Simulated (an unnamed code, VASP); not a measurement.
# BaSrTi2O6 in two plane-wave programs, part 2 of 3

One calculation is typed for both programs; each brings its own data sets. How far apart do they land? Of the first pair: The structure shown is the start of the unnamed-code relaxation below; VASP solves that cell, so the two are compared at the walk's first step.

VASP 6.6.1 and the unnamed code.

So far: The structure; the unnamed code: relaxation, PBEsol.

**3. VASP: single point, PBEsol, start cell, pair 1**

Level of this step: PBEsol, no spin polarisation; plane waves and PAW (Sr_sv, O, Ti_sv, Ba_sv) (VASP).

The same cell, functional, mesh and smearing now go to VASP, with its own data sets.

Lines of VASP's logs that name or quote its potential files are left out.

File INCAR:

```
SYSTEM = BaSrTi2O6
PREC = Accurate
ENCUT = 520
EDIFF = 1E-06
NELM = 120
ISMEAR = -1
SIGMA = 0.02
LREAL = .FALSE.
ALGO = Normal
GGA = PS
NBANDS = 144
LASPH = .TRUE.
LORBIT = 11
LWAVE = .FALSE.
LCHARG = .FALSE.
ISIF = 2
GGA_COMPAT = .FALSE.
EFERMI = MIDGAP
KPAR = 4
```

File POSCAR:

```
BaSrTi2O6
1.0
    3.9525000000      0.0000000000      0.0000000000
    0.0000000000      3.9525000000      0.0000000000
    0.0000000000      0.0000000000     23.7184250000
Sr O Ti Ba
3 18 6 3
Direct
    0.0000000000      0.0000000000      0.0426680102
    0.0000000000      0.0000000000      0.2053293589
    0.0000000000      0.0000000000      0.3679906655
    0.5000000000      0.5000000000      0.0426680102
    0.5000000000      0.0000000000      0.1239986635
    0.0000000000      0.5000000000      0.1239986635
    0.5000000000      0.5000000000      0.2053293589
    0.5000000000      0.0000000000      0.2866600122
    0.0000000000      0.5000000000      0.2866600122
    0.5000000000      0.5000000000      0.3679906655
    0.5000000000      0.0000000000      0.4493213609
    0.0000000000      0.5000000000      0.4493213609
    0.5000000000      0.5000000000      0.5306520142
    0.5000000000      0.0000000000      0.6159880346
    0.0000000000      0.5000000000      0.6159880346
    0.5000000000      0.5000000000      0.7013240129
    0.5000000000      0.0000000000      0.7866599911
    0.0000000000      0.5000000000      0.7866599911
    0.5000000000      0.5000000000      0.8719960115
    0.5000000000      0.0000000000      0.9573319898
    0.0000000000      0.5000000000      0.9573319898
    0.5000000000      0.5000000000      0.1239986635
    0.5000000000      0.5000000000      0.2866600122
    0.5000000000      0.5000000000      0.4493213609
    0.5000000000      0.5000000000      0.6159880346
    0.5000000000      0.5000000000      0.7866599911
    0.5000000000      0.5000000000      0.9573319898
    0.0000000000      0.0000000000      0.5306520142
    0.0000000000      0.0000000000      0.7013240129
    0.0000000000      0.0000000000      0.8719960115
```

File KPOINTS:

```
Automatic mesh
0
Gamma
6 6 2
0 0 0
```

PAW data sets: Sr_sv, O, Ti_sv and Ba_sv (PBE family, release 64).

Run with:

```
$ mpirun -np 4 vasp_std
```

Numbers of over 12 decimals in the logs are rounded to 6 here.

The log of the run:

```text
[banner, memory and clock lines left out]
running    4 mpi-ranks, on    1 nodes
 distrk:  each k-point on    1 cores,    4 groups
 distr:  one band on    1 cores,    1 groups

 POSCAR found type information on POSCAR SrO TiBa
 POSCAR found :  4 types and      30 ions
|                                                                             |
|               ----> ADVICE to this user running VASP <----                  |
|                                                                             |
|     You have a (more or less) 'large supercell' and for larger cells it     |
|     might be more efficient to use real-space projection operators.         |
|     Therefore, try LREAL= Auto in the INCAR file.                           |
|     Mind: For very accurate calculation, you might also keep the            |
|     reciprocal projection scheme (i.e. LREAL=.FALSE.).                      |
|                                                                             |

|                                                                             |
|               ----> ADVICE to this user running VASP <----                  |
|                                                                             |
|     You enforced a specific xc type in the INCAR file but a different       |
|     [... a line on the potential file left out ...]
|     I HOPE YOU KNOW WHAT YOU ARE DOING!                                     |
|                                                                             |

 LDA part: xc-table for (Slater+PW92), standard interpolation
 POSCAR, INCAR and KPOINTS ok, starting setup
 FFT: planning ... GRIDC
 FFT: planning ... GRID_SOFT
 FFT: planning ... GRID
 WAVECAR not read
 entering main loop
       N       E                     dE             d eps       ncg     rms          rms(c)
DAV:   1     0.326234189370E+04    0.32623E+04   -0.11811E+05  5760   0.183E+03
DAV:   2     0.340797139678E+03   -0.29215E+04   -0.27622E+04  5952   0.541E+02
DAV:   3    -0.263392975577E+03   -0.60419E+03   -0.58274E+03  7312   0.224E+02
DAV:   4    -0.308868965359E+03   -0.45476E+02   -0.45330E+02  8160   0.651E+01
DAV:   5    -0.311724710920E+03   -0.28557E+01   -0.28544E+01  9440   0.131E+01    0.605E+01
DAV:   6    -0.251165425604E+03    0.60559E+02   -0.34174E+02  8456   0.760E+01    0.329E+01
DAV:   7    -0.252429127592E+03   -0.12637E+01   -0.60658E+01  7752   0.244E+01    0.207E+01
DAV:   8    -0.253770326406E+03   -0.13412E+01   -0.18156E+01  7992   0.196E+01    0.131E+01
DAV:   9    -0.251803688422E+03    0.19666E+01   -0.84826E+00  7856   0.145E+01    0.278E+00
DAV:  10    -0.251769224493E+03    0.34464E-01   -0.62705E-01  7832   0.332E+00    0.125E+00
DAV:  11    -0.251795518182E+03   -0.26294E-01   -0.23019E-01  7808   0.146E+00    0.118E+00
DAV:  12    -0.251775575862E+03    0.19942E-01   -0.11022E-01  7768   0.141E+00    0.332E-01
DAV:  13    -0.251775144665E+03    0.43120E-03   -0.78729E-03  7472   0.423E-01    0.120E-01
DAV:  14    -0.251775197688E+03   -0.53023E-04   -0.10004E-03  8664   0.121E-01    0.805E-02
DAV:  15    -0.251775179525E+03    0.18163E-04   -0.25048E-04  8344   0.773E-02    0.302E-02
DAV:  16    -0.251775191061E+03   -0.11536E-04   -0.92711E-05  8648   0.381E-02    0.202E-02
DAV:  17    -0.251775188771E+03    0.22899E-05   -0.44597E-05  7960   0.298E-02    0.100E-02
DAV:  18    -0.251775187914E+03    0.85674E-06   -0.34017E-06  4960   0.961E-03
   1 F= -.25177519E+03 E0= -.25177519E+03  d E =-.581200E-19
```

Hardware: 4 MPI ranks of Intel Xeon 6975P-C (Granite Rapids), shared host.

OUTCAR, selected parts (step 3):

```text
ion  position               nearest neighbor table
   1  0.000  0.000  0.043-   5 2.76   6 2.76   6 2.76   5 2.76   4 2.79   4 2.79   4 2.79   4 2.79
                            20 2.83  21 2.83  20 2.83  21 2.83  22 3.40  22 3.40  22 3.40  22 3.40
   2  0.000  0.000  0.205-   8 2.76   9 2.76   9 2.76   8 2.76   6 2.76   5 2.76   5 2.76   6 2.76
                             7 2.79   7 2.79   7 2.79   7 2.79  23 3.40  23 3.40  23 3.40  23 3.40
   3  0.000  0.000  0.368-   8 2.76   9 2.76   9 2.76   8 2.76  11 2.76  12 2.76  12 2.76  11 2.76
                            10 2.79  10 2.79  10 2.79  10 2.79  23 3.40  23 3.40  23 3.40  23 3.40
   4  0.500  0.500  0.043-  22 1.93  27 2.02   1 2.79   1 2.79   1 2.79   1 2.79
   5  0.500  0.000  0.124-  22 1.98  22 1.98   1 2.76   1 2.76   2 2.76   2 2.76
   6  0.000  0.500  0.124-  22 1.98  22 1.98   1 2.76   1 2.76   2 2.76   2 2.76
   7  0.500  0.500  0.205-  23 1.93  22 1.93   2 2.79   2 2.79   2 2.79   2 2.79
   8  0.500  0.000  0.287-  23 1.98  23 1.98   2 2.76   3 2.76   2 2.76   3 2.76
   9  0.000  0.500  0.287-  23 1.98  23 1.98   2 2.76   2 2.76   3 2.76   3 2.76
  10  0.500  0.500  0.368-  23 1.93  24 1.93   3 2.79   3 2.79   3 2.79   3 2.79
  11  0.500  0.000  0.449-  24 1.98  24 1.98  28 2.76  28 2.76   3 2.76   3 2.76
  12  0.000  0.500  0.449-  24 1.98  24 1.98  28 2.76  28 2.76   3 2.76   3 2.76
  13  0.500  0.500  0.531-  24 1.93  25 2.02  28 2.79  28 2.79  28 2.79  28 2.79
  14  0.500  0.000  0.616-  25 1.98  25 1.98  29 2.83  29 2.83  28 2.83  28 2.83
  15  0.000  0.500  0.616-  25 1.98  25 1.98  29 2.83  29 2.83  28 2.83  28 2.83
  16  0.500  0.500  0.701-  26 2.02  25 2.02  29 2.79  29 2.79  29 2.79  29 2.79
  17  0.500  0.000  0.787-  26 1.98  26 1.98  29 2.83  29 2.83  30 2.83  30 2.83
  18  0.000  0.500  0.787-  26 1.98  26 1.98  29 2.83  29 2.83  30 2.83  30 2.83
  19  0.500  0.500  0.872-  27 2.02  26 2.02  30 2.79  30 2.79  30 2.79  30 2.79
  20  0.500  0.000  0.957-  27 1.98  27 1.98  30 2.83  30 2.83   1 2.83   1 2.83
  21  0.000  0.500  0.957-  27 1.98  27 1.98  30 2.83  30 2.83   1 2.83   1 2.83
  22  0.500  0.500  0.124-   4 1.93   7 1.93   6 1.98   5 1.98   5 1.98   6 1.98   1 3.40   1 3.40
                             1 3.40   1 3.40   2 3.40   2 3.40   2 3.40   2 3.40
  23  0.500  0.500  0.287-   7 1.93  10 1.93   9 1.98   8 1.98   8 1.98   9 1.98   2 3.40   3 3.40
                             2 3.40   2 3.40   3 3.40   3 3.40   2 3.40   3 3.40
  24  0.500  0.500  0.449-  13 1.93  10 1.93  12 1.98  11 1.98  11 1.98  12 1.98  28 3.40  28 3.40
                            28 3.40  28 3.40   3 3.40   3 3.40   3 3.40   3 3.40
  25  0.500  0.500  0.616-  14 1.98  15 1.98  14 1.98  15 1.98  16 2.02  13 2.02  29 3.45  29 3.45
                            29 3.45  29 3.45  28 3.45  28 3.45  28 3.45  28 3.45
  26  0.500  0.500  0.787-  17 1.98  18 1.98  17 1.98  18 1.98  16 2.02  19 2.02  29 3.45  29 3.45
                            29 3.45  29 3.45  30 3.45  30 3.45  30 3.45  30 3.45
  27  0.500  0.500  0.957-  20 1.98  21 1.98  20 1.98  21 1.98  19 2.02   4 2.02  30 3.45  30 3.45
                            30 3.45  30 3.45   1 3.45   1 3.45   1 3.45   1 3.45
  28  0.000  0.000  0.531-  11 2.76  12 2.76  12 2.76  11 2.76  13 2.79  13 2.79  13 2.79  13 2.79
                            14 2.83  15 2.83  14 2.83  15 2.83  24 3.40  24 3.40  24 3.40  24 3.40
  29  0.000  0.000  0.701-  16 2.79  16 2.79  16 2.79  16 2.79  18 2.83  18 2.83  17 2.83  17 2.83
                            14 2.83  15 2.83  15 2.83  14 2.83  26 3.45  26 3.45  26 3.45  26 3.45
  30  0.000  0.000  0.872-  19 2.79  19 2.79  19 2.79  19 2.79  21 2.83  21 2.83  20 2.83  20 2.83
                            17 2.83  18 2.83  18 2.83  17 2.83  27 3.45  27 3.45  27 3.45  27 3.45

  LATTYP: Found a simple tetragonal cell.
 ALAT       =     3.9525000000
 C/A-ratio  =     6.0008665402

 Subroutine GETGRP returns: Found  8 space group operations
 (whereof  8 operations were pure point group operations)

The static configuration has the point symmetry C_4v.

 Found     20 irreducible k-points:

   k-points           NKPTS =     20   k-points in BZ     NKDIM =     20   number of bands    NBANDS=    144

   dimension x,y,z NGX =    30 NGY =   30 NGZ =  180
   dimension x,y,z NGXF=    60 NGYF=   60 NGZF=  360

   ENCUT  =  520.0 eV  38.22 Ry    6.18 a.u.   7.35  7.35 44.10*2*pi/ulx,y,z

   NELECT =     240.0000    total number of electrons

 k-points in reciprocal lattice and weights: Automatic mesh
   0.00000000  0.00000000  0.00000000       0.014
   0.16666667  0.00000000  0.00000000       0.056
   0.33333333  0.00000000  0.00000000       0.056
   0.50000000  0.00000000  0.00000000       0.028
   0.16666667  0.16666667  0.00000000       0.056
   0.33333333  0.16666667  0.00000000       0.111
   0.50000000  0.16666667  0.00000000       0.056
   0.33333333  0.33333333  0.00000000       0.056
   0.50000000  0.33333333  0.00000000       0.056
[...]
0.50000000  0.33333333  0.50000000       0.056
   0.50000000  0.50000000  0.50000000       0.014

 average (electrostatic) potential at core
       1 -34.5731       2 -34.4455       3 -34.4514       4 -69.6075       5 -69.5385
       6 -69.5385       7 -69.6592       8 -69.5408       9 -69.5408      10 -69.6603
      11 -69.5362      12 -69.5362      13 -69.5843      14 -69.6387      15 -69.6387
      16 -69.5175      17 -69.6461      18 -69.6461      19 -69.5223      20 -69.6622
      21 -69.6622      22 -76.3907      23 -76.3977      24 -76.3763      25 -76.6564
      26 -76.6547      27 -76.6802      28 -32.4824      29 -32.6092      30 -32.6128

 E-fermi :   4.7237

 k-point     1 :       0.0000    0.0000    0.0000
  band No.  band energies     occupation
    ...
    116       3.4465      2.00000
    117       3.4465      2.00000
    118       3.6098      2.00000
    119       3.6253      2.00000
    120       3.6253      2.00000
    121       5.5554      0.00000
    122       5.5808      0.00000
    123       5.5808      0.00000
    124       5.6099      0.00000
    125       5.6605      0.00000
    ...

 k-point     2 :       0.1667    0.0000    0.0000
  band No.  band energies     occupation
    ...
    116       3.2128      2.00000
    117       3.2235      2.00000
    118       3.2349      2.00000
    119       3.4464      2.00000
    120       3.4479      2.00000
    121       5.6213      0.00000
    122       6.0862      0.00000
    123       6.1229      0.00000
    124       6.1335      0.00000
    125       6.1586      0.00000
    ...

 k-point     3 :       0.3333    0.0000    0.0000
  band No.  band energies     occupation
    ...
    116       3.2281      2.00000
    117       3.2306      2.00000
    118       3.4241      2.00000
    119       3.4612      2.00000
    120       3.5823      2.00000
    121       5.7069      0.00000
    122       6.2064      0.00000
    123       6.2859      0.00000
    124       6.9754      0.00000
    125       7.0120      0.00000
    ...

  Total       -3.4896529     -3.4896529     -2.6184958      0.0000000     -0.0000000      0.0000000
  in kB      -15.0890954    -15.0890954    -11.3222531      0.0000000     -0.0000000      0.0000000
  external PRESSURE =     -13.8334813 kB  Pullay stress =       0.0000000 kB

  energy-cutoff  :      520.00
  volume of cell :      370.54
      direct lattice vectors                 reciprocal lattice vectors
     3.952500000  0.000000000  0.000000000     0.253004428  0.000000000  0.000000000
     0.000000000  3.952500000  0.000000000     0.000000000  0.253004428  0.000000000
     0.000000000  0.000000000 23.718425000     0.000000000  0.000000000  0.042161316

 POSITION                                       TOTAL-FORCE (eV/Angst)
 -----------------------------------------------------------------------------------
      0.00000      0.00000      1.01202         0.000000      0.000000     -0.083518
      0.00000      0.00000      4.87009        -0.000000      0.000000      0.001293
      0.00000      0.00000      8.72816        -0.000000      0.000000     -0.058271
      1.97625      1.97625      1.01202        -0.000000     -0.000000     -1.036232
      1.97625      0.00000      2.94105        -0.000000      0.000000      0.009483
      0.00000      1.97625      2.94105        -0.000000      0.000000      0.009483
      1.97625      1.97625      4.87009        -0.000000      0.000000      0.004044
      1.97625      0.00000      6.79912        -0.000000      0.000000      0.002917
      0.00000      1.97625      6.79912         0.000000     -0.000000      0.002917
      1.97625      1.97625      8.72816        -0.000000      0.000000     -0.000508
      1.97625      0.00000     10.65719        -0.000000      0.000000     -0.417187
      0.00000      1.97625     10.65719         0.000000     -0.000000     -0.417187
      1.97625      1.97625     12.58623        -0.000000      0.000000      0.968838
      1.97625      0.00000     14.61027        -0.000000      0.000000      0.006503
      0.00000      1.97625     14.61027         0.000000      0.000000      0.006503
      1.97625      1.97625     16.63430        -0.000000     -0.000000      0.000711
      1.97625      0.00000     18.65834         0.000000      0.000000      0.001645
      0.00000      1.97625     18.65834         0.000000      0.000000      0.001645
      1.97625      1.97625     20.68237        -0.000000     -0.000000      0.012622
      1.97625      0.00000     22.70641        -0.000000      0.000000      0.325208
      0.00000      1.97625     22.70641         0.000000      0.000000      0.325208
      1.97625      1.97625      2.94105        -0.000000      0.000000     -0.133998
      1.97625      1.97625      6.79912        -0.000000      0.000000     -0.005323
      1.97625      1.97625     10.65719        -0.000000     -0.000000     -0.188514
      1.97625      1.97625     14.61027        -0.000000      0.000000      0.131039
      1.97625      1.97625     18.65834        -0.000000     -0.000000     -0.005360
      1.97625      1.97625     22.70641        -0.000000     -0.000000      0.179767
      0.00000      0.00000     12.58623         0.000000      0.000000      0.322235
      0.00000      0.00000     16.63430        -0.000000      0.000000     -0.008430
      0.00000      0.00000     20.68237        -0.000000      0.000000      0.042466
 -----------------------------------------------------------------------------------
    total drift:                                0.000000      0.000000     -0.000888

  FREE ENERGIE OF THE ION-ELECTRON SYSTEM (eV)
  ---------------------------------------------------
  free  energy   TOTEN  =      -251.7751879141 eV

  energy  without entropy=     -251.7751879141  energy(sigma->0) =     -251.77518791

 total charge
# of ion       s       p       d       tot
------------------------------------------
    1        1.996   5.754   0.191   7.941
    2        1.996   5.758   0.200   7.955
    3        1.997   5.759   0.201   7.956
    4        1.558   3.454   0.000   5.012
    5        1.557   3.461   0.000   5.018
    6        1.557   3.461   0.000   5.018
    7        1.562   3.475   0.000   5.037
    8        1.557   3.461   0.000   5.018
    9        1.557   3.461   0.000   5.018
   10        1.562   3.475   0.000   5.037
   11        1.559   3.467   0.000   5.027
   12        1.559   3.467   0.000   5.027
   13        1.561   3.466   0.000   5.027
   14        1.561   3.457   0.000   5.017
   15        1.561   3.457   0.000   5.017
   16        1.558   3.445   0.000   5.003
   17        1.561   3.457   0.000   5.018
   18        1.561   3.457   0.000   5.018
   19        1.558   3.445   0.000   5.003
   20        1.560   3.451   0.000   5.011
   21        1.560   3.451   0.000   5.011
   22        2.230   6.318   1.760  10.308
   23        2.230   6.318   1.760  10.309
   24        2.230   6.318   1.771  10.319
   25        2.217   6.285   1.723  10.224
   26        2.216   6.284   1.723  10.224
   27        2.216   6.284   1.714  10.215
   28        2.006   5.640   0.365   8.011
   29        2.004   5.636   0.347   7.987
   30        2.004   5.636   0.347   7.987
--------------------------------------------------
tot         53.411 134.260  12.103 199.774

[... 3 further parts left out ...]
```

This run has no spin polarisation, so a moment on Ti, if there is one, isn't seen. Harder data sets than Ba_sv exist (the GW ones), and pressures, volumes and forces can shift noticeably with them.

**4. Comparison**

Known differences besides the potentials themselves: the cutoff is 420 eV in the unnamed code and 520 eV in VASP; the unnamed code makes its cores anew for this functional, VASP keeps those of its PBE data sets. Total energies have different zeros and are not compared.

Forces on 7 of the 30 atoms, those with the largest forces and the largest differences (eV/Å; atoms numbered as in POSCAR):

```
atom       unnamed x, y, z          VASP x, y, z
  O4  0.000, 0.000, -1.025  0.000, 0.000, -1.036
 O11  0.000, 0.000, -0.359  0.000, 0.000, -0.417
 O12  0.000, 0.000, -0.359  0.000, 0.000, -0.417
 O13   0.000, 0.000, 0.954   0.000, 0.000, 0.969
 O20   0.000, 0.000, 0.282   0.000, 0.000, 0.325
 O21   0.000, 0.000, 0.282   0.000, 0.000, 0.325
Ba28   0.000, 0.000, 0.284   0.000, 0.000, 0.322
```

The forces differ by 13 meV/Å r.m.s., which is 7.3 % of the r.m.s. force of 0.176 eV/Å (both taken over all components).

**5. The unnamed code: relaxation, PBEsol**

This run makes the geometry at which the two programs are then compared. The cell compared in this pair holds 364.62 Å³, against 370.54 Å³ for the pair before.

The structure compared here is the end of the unnamed-code relaxation.

This is the run of step 2 again, met here at its other cell.

[end of part 2 of 3]

[Lines on the potential files, build, host, timing and source positions are cut from VASP's logs without a mark.]

[Logs are printed without paths, hosts, clocks, repeated set-up lines and the standing remarks that a program may print on its own settings, such as how far it seeks lower states.]

[Hosts, paths, dates, database ids (printed as entryN), source tags and the programs' standing remarks are cut or masked in the printed files.]

[VASP runs that did not converge can be left out without a line of their own.]
